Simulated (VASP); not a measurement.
Level of theory: vdW-DF2, VASP's PBE PAW potentials (set 64) (plane waves; VASP).

A VASP calculation is set up with these files.

POSCAR:
```
TiSe2
1
    1.8362026875    -3.1803964258    -0.0000000000
    1.8362026875     3.1803964258     0.0000000000
    0.0000000000     0.0000000000     6.3818473138
Ti Se
1 2
Direct
  0.0000000000   0.0000000000   0.0000000000
  0.3333330000   0.6666670000   0.2429123929
  0.6666670000   0.3333330000   0.7570876071
```

INCAR:
```
SYSTEM = TiSe2
PREC = Accurate
ENCUT = 520
EDIFF = 1E-7
NELM = 100
ALGO = Normal
LREAL = .FALSE.
LASPH = .TRUE.
ISMEAR = 0
SIGMA = 0.05
GGA = ML
ZAB_VDW = -1.8867
LUSE_VDW = .TRUE.
AGGAC = 0.0
LMAXMIX = 4
LWAVE = .FALSE.
LCHARG = .FALSE.
LORBIT = 11
ICHARG = 11
```

**KPOINTS**
```
k-points along high-symmetry lines
10
Line-mode
Reciprocal
  0.000000   0.000000   0.000000 ! GAMMA
  0.500000  -0.000000   0.000000 ! M

  0.500000  -0.000000   0.000000 ! M
  0.333333   0.333333   0.000000 ! K

  0.333333   0.333333   0.000000 ! K
  0.000000   0.000000   0.000000 ! GAMMA

  0.000000   0.000000   0.000000 ! GAMMA
  0.000000   0.000000   0.500000 ! A

  0.000000   0.000000   0.500000 ! A
  0.500000  -0.000000   0.500000 ! L

  0.500000  -0.000000   0.500000 ! L
  0.333333   0.333333   0.500000 ! H

  0.333333   0.333333   0.500000 ! H
  0.000000   0.000000   0.500000 ! A

  0.500000  -0.000000   0.500000 ! L
  0.500000  -0.000000   0.000000 ! M

  0.333333   0.333333   0.500000 ! H
  0.333333   0.333333   0.000000 ! K
```

POTCAR, in this order: Ti_sv Se (PBE.64 set). Program: vasp_std. Read from the step before: CHGCAR.

The resulting files:

### OSZICAR
```
       N       E                     dE             d eps       ncg     rms          rms(c)
DAV:   1     0.194543447268E+03    0.19454E+03   -0.11881E+04  2880   0.144E+03
DAV:   2     0.575420355739E+01   -0.18879E+03   -0.18734E+03  3504   0.352E+02
DAV:   3    -0.972714403606E+01   -0.15481E+02   -0.15082E+02  4536   0.952E+01
DAV:   4    -0.102180568944E+02   -0.49091E+00   -0.48769E+00  3592   0.165E+01
DAV:   5    -0.102443735606E+02   -0.26317E-01   -0.26304E-01  4336   0.285E+00
DAV:   6    -0.102446739509E+02   -0.30039E-03   -0.30036E-03  3456   0.295E-01
DAV:   7    -0.102446829814E+02   -0.90306E-05   -0.90309E-05  4440   0.402E-02
DAV:   8    -0.102446830920E+02   -0.11051E-06   -0.11029E-06  3536   0.434E-03
DAV:   9    -0.102446830944E+02   -0.24888E-08   -0.26120E-08  2792   0.613E-04
   1 F= -.10244683E+02 E0= -.10241253E+02  d E =-.686093E-02
```

OUTCAR:
```
 val. band max:        3.6339560481   @ k =   0.3333   0.0000   0.5000

 cond. band min:       3.6391196478   @ k =   0.4630   0.0741   0.5000



 k-point     1 :       0.0000    0.0000    0.0000
  band No.  band energies     occupation
      1     -54.5301      2.00000
      2     -30.7214      2.00000
      3     -30.7214      2.00000
      4     -30.7163      2.00000
      5      -9.9087      2.00000
      6      -8.8836      2.00000
      7      -1.0429      2.00000
      8       1.2473      2.00000
      9       1.2473      2.00000
     10       3.3831      2.00000
     11       3.7304      0.00982
     12       3.7304      0.00982
     13       3.7957      0.00001
     14       3.7957      0.00001
     15       4.1145      0.00000
     16       6.3866      0.00000

 k-point     2 :       0.0556    0.0000    0.0000
  band No.  band energies     occupation
      1     -54.5300      2.00000
      2     -30.7230      2.00000
      3     -30.7218      2.00000
      4     -30.7160      2.00000
      5      -9.8822      2.00000
      6      -8.8746      2.00000
      7      -1.0043      2.00000
      8       1.1811      2.00000
      9       1.2556      2.00000
     10       3.3114      2.00000
     11       3.3994      2.00000
     12       3.4517      2.00000
     13       3.9256      0.00000
     14       4.0547      0.00000
     15       4.2085      0.00000
     16       6.2746      0.00000

 k-point     3 :       0.1111    0.0000    0.0000
  band No.  band energies     occupation
      1     -54.5297      2.00000
      2     -30.7275      2.00000
      3     -30.7228      2.00000
      4     -30.7150      2.00000
      5      -9.8043      2.00000
      6      -8.8487      2.00000
      7      -0.8902      2.00000
      8       1.0097      2.00000
      9       1.2780      2.00000
     10       2.6755      2.00000
     11       3.1475      2.00000
     12       3.3961      2.00000
     13       3.9165      0.00000
     14       4.2969      0.00000
...
```

The density is held fixed in this step, so its total energy and stress have no physical meaning.

The compound is TiSe2 in the 1T layered structure. It was relaxed first, which changed the volume by +14 %.
